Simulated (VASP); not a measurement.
# La (P6/mmm) in VASP: notebook, part 2 of 2

VASP 6.6.1. The steps go on from the part before.

## (4) Relaxation of cell and atoms, PBEsol, target pressure 4 GPa, at which the enthalpy is minimised

This run uses another cell than the first one, of 30.85 Å³/atom.

The input, INCAR:

```
SYSTEM = La
ALGO = Normal
EDIFF = 1E-6
EDIFFG = -0.005
ENCUT = 600
GGA = PS
IBRION = 2
ISIF = 3
ISMEAR = -1
LASPH = .TRUE.
LCHARG = .FALSE.
LREAL = .FALSE.
LWAVE = .FALSE.
NELM = 60
NSW = 60
PREC = Accurate
PSTRESS = 40.0
SIGMA = 0.08
```

The input, KPOINTS:

```
k-points
0
G
  7 7 9
  0 0 0
```

The input, POSCAR:

```
La
1.0
    5.5652926114      0.0000000000      0.0000000000
   -2.7826463057      4.8196847810      0.0000000000
    0.0000000000      0.0000000000      3.4504814191
La
3
Direct
    0.0000000000      0.0000000000      0.0000000000
    0.3333333333      0.6666666667      0.5000000000
    0.6666666667      0.3333333333      0.5000000000
```

Potentials or basis: VASP PAW PBE potentials, release 64 (La).

Launch:

```
$ cat potpaw_PBE.64/La/POTCAR > POTCAR
$ mpirun -np 1 vasp_std > vasp.out
```

OUTCAR:

```text
SYSTEM = La
   EDIFF = 1E-6
   EDIFFG = -0.005
   ENCUT = 600
   GGA = PS
   IBRION = 2
   ISIF = 3
   ISMEAR = -1
   LASPH = .TRUE.
   LREAL = .FALSE.
   NELM = 60
   NSW = 60
   PREC = Accurate
   PSTRESS = 40.0

 ion  position               nearest neighbor table
   1  0.000  0.000  0.000-   2 3.65   3 3.65   2 3.65   3 3.65   3 3.65   3 3.65   2 3.65   2 3.65
                             3 3.65   3 3.65   2 3.65   2 3.65
   2  0.333  0.667  0.500-   3 3.21   3 3.21   3 3.21   1 3.65   1 3.65   1 3.65   1 3.65   1 3.65
                             1 3.65
   3  0.667  0.333  0.500-   2 3.21   2 3.21   2 3.21   1 3.65   1 3.65   1 3.65   1 3.65   1 3.65
                             1 3.65

  LATTYP: Found a hexagonal cell.
 ALAT       =     5.5652926114
 C/A-ratio  =     0.6200000000

  Lattice vectors:

 A1 = (   5.5652926114,   0.0000000000,   0.0000000000)
 A2 = (  -2.7826463057,   4.8196847810,   0.0000000000)
 A3 = (   0.0000000000,   0.0000000000,   3.4504814191)

Analysis of symmetry for initial positions (statically):
=====================================================================
 Subroutine PRICEL returns:
 Original cell was already a primitive cell.

 Routine SETGRP: Setting up the symmetry group for a
 hexagonal supercell.

 Subroutine GETGRP returns: Found 24 space group operations
 (whereof 24 operations were pure point group operations)
 out of a pool of 24 trial point group operations.

The static configuration has the point symmetry D_6h.

Analysis of symmetry for dynamics (positions and initial velocities):
=====================================================================
 Subroutine PRICEL returns:
 Original cell was already a primitive cell.

 Routine SETGRP: Setting up the symmetry group for a
 hexagonal supercell.

 Subroutine GETGRP returns: Found 24 space group operations
 (whereof 24 operations were pure point group operations)
 out of a pool of 24 trial point group operations.

The dynamic configuration has the point symmetry D_6h.

 Subroutine INISYM returns: Found 24 space group operations
 (whereof 24 operations are pure point group operations),
 and found     1 'primitive' translations

----------------------------------------------------------------------------------------

                                     Primitive cell

  volume of cell :      92.5521

  direct lattice vectors                    reciprocal lattice vectors
     5.565292611  0.000000000  0.000000000     0.179685071  0.103741224  0.000000000
    -2.782646306  4.819684781  0.000000000     0.000000000  0.207482449  0.000000000
     0.000000000  0.000000000  3.450481419     0.000000000  0.000000000  0.289814631

  length of vectors
     5.565292611  5.565292611  3.450481419     0.207482449  0.207482449  0.289814631

  position of ions in fractional coordinates (direct lattice)
     0.000000000  0.000000000  0.000000000
     0.333333333  0.666666667  0.500000000
     0.666666667  0.333333333  0.500000000

  ion indices of the primitive-cell ions
   primitive index   ion index
                 1           1
                 2           2
                 3           3

[... 32 lines left out ...]
  0.142857  0.142857  0.000000      6.000000
  0.285714  0.142857  0.000000     12.000000
[... 16 lines left out ...]
  0.428571  0.142857  0.222222     12.000000
  0.285714  0.285714  0.222222     12.000000
 [... further k-points ...]
   k-points           NKPTS =     40   k-points in BZ     NKDIM =     40   number of bands    NBANDS=     20
   number of dos      NEDOS =    301   number of ions     NIONS =      3
   total plane-waves  NPLWV =  64512
   dimension x,y,z NGX =    48 NGY =   48 NGZ =   28
   dimension x,y,z NGXF=    96 NGYF=   96 NGZF=   56
   ions per type =               3
   NGX,Y,Z   is equivalent  to a cutoff of  14.34, 14.34, 13.49 a.u.
   NGXF,Y,Z  is equivalent  to a cutoff of  28.68, 28.68, 26.98 a.u.
 SYSTEM =  La
   PREC   = accura    normal or accurate (medium, high low for compatibility)
   ISTART =      0    job   : 0-new  1-cont  2-samecut
   ICHARG =      2    charge: 1-file 2-atom 10-const
   ISPIN  =      1    spin polarized calculation?
   LNONCOLLINEAR =      F non collinear calculations
   LSORBIT =      F    spin-orbit coupling
   LASPH  =      T    aspherical Exc in radial PAW
   ENCUT  =  600.0 eV  44.10 Ry    6.64 a.u.  11.12 11.12  6.89*2*pi/ulx,y,z
   NELM   =     60;   NELMIN=  2; NELMDL= -5     # of ELM steps
   EDIFF  = 0.1E-05   stopping-criterion for ELM
   LREAL  =      F    real-space projection
   EDIFFG = -.5E-02   stopping-criterion for IOM
   NSW    =     60    number of steps for IOM
   IBRION =      2    ionic relax: 0-MD 1-quasi-New 2-CG
   NFREE  =      1    steps in history (QN), initial steepest desc. (CG)
   ISIF   =      3    stress and relaxation
   ISYM   =      2    0-nonsym 1-usesym 2-fastsym
   POTIM  = 0.5000    time-step for ionic-motion
   TEBEG  =    0.0;   TEEND  =   0.0 temperature during run
   PSTRESS=   40.0 pullay stress
   NELECT =      33.0000    total number of electrons
   NUPDOWN=      -1.0000    fix difference up-down
   EMIN   =  10.00;   EMAX   =-10.00  energy-range for DOS
   EFERMI =   0.00;   METHOD = LEGACY
   ISMEAR =    -1;   SIGMA  =   0.08  broadening in eV -4-tet -1-fermi 0-gaus
   EFERMI_NEDOS =   21; number of points for ismear=-14 and -15
   IALGO  =     38    algorithm
   IMIX   =      4    mixing-type and parameters
     AMIX     =   0.40;   BMIX     =  1.00
     AMIX_MAG =   1.60;   BMIX_MAG =  1.00
  volume/ion in A,a.u.               =      30.85       208.19
  Fermi-wavevector in a.u.,A,eV,Ry     =   1.160871  2.193728 18.335509  1.347622
  Thomas-Fermi vector in A             =   2.297449
   LORBIT       =      0    0 simple, 1 ext, 2 COOP (PROOUT), +10 PAW based schemes
   GGA     = PS    functional components
   LHFCALC =     F    Hartree Fock is set to
   AEXX    =    0.0000 exact exchange contribution
   IVDW    =     0    specifies the selected vdW correction
   LEPSILON=     F    determine dielectric tensor
   LRPA    =     F    only Hartree local field effects (RPA)
 conjugate gradient relaxation of ions
 non-spin polarized calculation
  energy-cutoff  :      600.00
  volume of cell :       92.55
 maximum number of plane-waves:      3110
 NGX is ok and might be reduce to    48
   NGX = 23   NGY = 23   NGZ = 13

--------------------------------------- Ionic step        1  -------------------------------------------

 number of electron      33.0000003 magnetization

 Free energy of the ion-electron system (eV)
  ---------------------------------------------------
  ext. energy  EPLUGINS =         0.00000000
  ---------------------------------------------------
  free energy    TOTEN  =       -15.86964625 eV

  energy without entropy =      -15.78546510  energy(sigma->0) =      -15.82755567

------------------------ aborting loop because EDIFF is reached ----------------------------------------

  FORCE on cell =-STRESS in cart. coord.  units (eV):
  Direction    XX          YY          ZZ          XY          YZ          ZX
  --------------------------------------------------------------------------------------
  -------------------------------------------------------------------------------------
  Total        2.4138519      2.4138519      1.3318023      0.0000000     -0.0000000      0.0000000
  in kB       41.7863922     41.7863922     23.0549413      0.0000000     -0.0000000      0.0000000
  external PRESSURE =      -4.4574248 kB  Pullay stress =      40.0000000 kB
[... 260 lines left out ...]
--------------------------------------- Ionic step        8  -------------------------------------------

 number of electron      33.0000001 magnetization

 Free energy of the ion-electron system (eV)
  ---------------------------------------------------
  ext. energy  EPLUGINS =         0.00000000
  ---------------------------------------------------
  free energy    TOTEN  =       -15.85084114 eV

  energy without entropy =      -15.77617164  energy(sigma->0) =      -15.81350639

 E-fermi :   9.7985     XC(G=0): -10.5366

 val. band max:        9.7833357034   @ k =   0.0000   0.0000   0.2222
 cond. band min:       9.8014684694   @ k =   0.1429   0.0000   0.2222
 fundamental gap:      0.0181327660
 Fermi energy:         9.7984906411

 k-point     1 :       0.0000    0.0000    0.0000
  band No.  band energies     occupation
      1     -22.9292      2.00000
      2     -22.4529      2.00000
      3     -22.3662      2.00000
      4      -7.2307      2.00000
      5      -7.2307      2.00000
      6      -6.8175      2.00000
[... 541 lines left out ...]
     19      10.5946      0.00010
     20      10.6725      0.00004

 [... further k-points ...]

------------------------ aborting loop because EDIFF is reached ----------------------------------------

  FORCE on cell =-STRESS in cart. coord.  units (eV):
  Direction    XX          YY          ZZ          XY          YZ          ZX
  --------------------------------------------------------------------------------------
  -------------------------------------------------------------------------------------
  Total        2.2704413      2.2704413      2.2777307     -0.0000000     -0.0000000      0.0000000
  in kB       39.9445334     39.9445334     40.0727792     -0.0000000     -0.0000000      0.0000000
  external PRESSURE =      -0.0127180 kB  Pullay stress =      40.0000000 kB
[... 22 lines left out ...]
  energy  without entropy=      -15.7761716371  energy(sigma->0) =      -15.81350639

  enthalpy is  TOTEN    =       -13.5772471656 eV   P V=        2.2735939762

 reached required accuracy - stopping structural energy minimisation
```

CONTCAR:

```text
La
   1.00000000000000
     5.6159208686621964    0.0000000000000000   -0.0000000000000000
    -2.8079604343310982    4.8635301379519760    0.0000000000000000
     0.0000000000000000   -0.0000000000000000    3.3341943394709412
  La
     3
Direct
     0.0000000000000000    0.0000000000000000    1.0000000000000000
     0.3333333332999970    0.6666666667000030    0.5000000000000000
     0.6666666667000030    0.3333333332999970    0.5000000000000000

  0.00000000E+00  0.00000000E+00  0.00000000E+00
  0.00000000E+00  0.00000000E+00  0.00000000E+00
  0.00000000E+00  0.00000000E+00  0.00000000E+00
```

Run time: 4.1 min. Hardware: 1 thread of Intel Xeon 6975P-C (Granite Rapids), shared host; peak memory 0.31 GiB.

What came out:

```yaml
Free_energy: -15.8508 eV
Relaxed_volume: 30.36 Å³/atom
Relaxed_cell: a = 5.616 Å, b = 5.616 Å, c = 3.334 Å, α = 90.00°, β = 90.00°, γ = 120.00°
Space_group_after_relaxing_to_0.1_Å: P6/mmm (No. 191)
Energy_change_on_relaxing_the_run_minimises_the_enthalpy: +6.3 meV/atom
Ionic_steps: 8
Pressure_after_relaxing: 4.0 GPa
Band_gap_on_the_k_mesh: zero (an odd number of electrons rules out a gap without spin polarisation)
```

Step by step:
```csv
step,energy change (eV),largest force (eV/Å),pressure (GPa),volume (Å³)
1,0.0000,0.0000,3.55,92.55
2,0.0166,0.0000,3.95,91.40
3,0.0397,0.0000,4.36,90.30
4,0.0421,0.0000,4.39,90.20
5,0.0178,0.0000,3.97,91.11
6,0.0198,0.0000,4.02,91.03
7,0.0194,0.0000,4.01,91.04
8,0.0188,0.0000,4.00,91.07
```

Final structure:
```
CELL_PARAMETERS angstrom
5.61592 0.00000 0.00000
-2.80796 4.86353 0.00000
0.00000 0.00000 3.33419
ATOMIC_POSITIONS crystal
La 0.00000 0.00000 0.00000
La 0.33333 0.66667 0.50000
La 0.66667 0.33333 0.50000
```

Caveat: the cell is relaxed towards a set pressure, so the run minimises the enthalpy, not the energy; the highest band is partly filled, so the run has too few bands; the PAW data sets were made with another functional, which shifts forces and pressure a little; spin-orbit coupling is left out, which moves the levels of the heavy elements.

## (5) Single point, PBEsol

The input, INCAR:

```
SYSTEM = La
  PREC = Accurate
  ENCUT = 520
  EDIFF = 1E-7
  ISMEAR = -1
  SIGMA = 0.08
  LREAL = .False.
  LASPH = .True.
  NELM = 60
  ALGO = Normal
  ISIF = 2
  LWAVE = .False.
  LCHARG = .False.
  GGA = PS
  NBANDS = 24
```

The input, KPOINTS:

```
Automatic mesh
0
Gamma
  7 7 9
  0 0 0
```

The input, POSCAR:

```
La
1.0
    5.6092996468      0.0000000000      0.0000000000
   -2.8046498234      4.8577959916      0.0000000000
    0.0000000000      0.0000000000      3.3311879529
La
3
Direct
    0.0000000000      0.0000000000      0.0000000000
    0.3333333333      0.6666666667      0.5000000000
    0.6666666667      0.3333333333      0.5000000000
```

Launch:

```
$ cat potpaw_PBE.64/La/POTCAR > POTCAR
$ mpirun -np 1 vasp_std > vasp.out
```

It took 59 s on 1 thread of Intel Xeon 8481C, shared host; peak memory 0.26 GiB.

It converged, with:

```
Free energy            : -15.8431 eV
Pressure               : 4.1 GPa
Band gap on the k mesh : zero (an odd number of electrons rules out a gap without spin polarisation)
```

Levels at points of the mesh, in eV from the Fermi level:
```tsv
k point	band 15	band 16	band 17	band 18	band 19	band 20
(0.00, 0.00, 0.00)	0.39	0.84	0.84	0.97	0.97	0.98
```

Caveat: the cell stands under pressure; the PAW data sets were made with another functional, which shifts forces and pressure a little; spin-orbit coupling is left out, which moves the levels of the heavy elements.

## (6) Summary

```csv
task,cell,cutoff (eV),gap on the mesh (eV),pressure (GPa)
single point,"a = 5.612, b = 5.612, c = 3.333 Å, angles 90.0, 90.0, 120.0°, 3 atoms",520,none,4.1
relaxation of cell and atoms,"relaxed to 4 GPa from a = 5.609, b = 5.609, c = 3.331 Å, angles 90.0, 90.0, 120.0°, 3 atoms",600,none,4.0
relaxation of cell and atoms,"relaxed to 4 GPa from a = 5.565, b = 5.565, c = 3.450 Å, angles 90.0, 90.0, 120.0°, 3 atoms",600,none,4.0
single point,"a = 5.609, b = 5.609, c = 3.331 Å, angles 90.0, 90.0, 120.0°, 3 atoms",520,none,4.1
```

Alike in all rows: level PBEsol; potentials or basis VASP PAW PBE potentials, release 64 (La); no spin polarisation; k mesh 7 × 7 × 9; smearing fermi-dirac 0.08 eV.

Caveats: the PAW data sets were made with another functional, which shifts forces and pressure a little; spin-orbit coupling is left out, which moves the levels of the heavy elements; the cell stands under pressure (at least some runs); the cell is relaxed towards a set pressure, so the run minimises the enthalpy, not the energy (at least some runs); the highest band is partly filled, so the run has too few bands (at least some runs).

Total energies depend on the potentials used, so only differences within one code and one set of settings carry meaning.
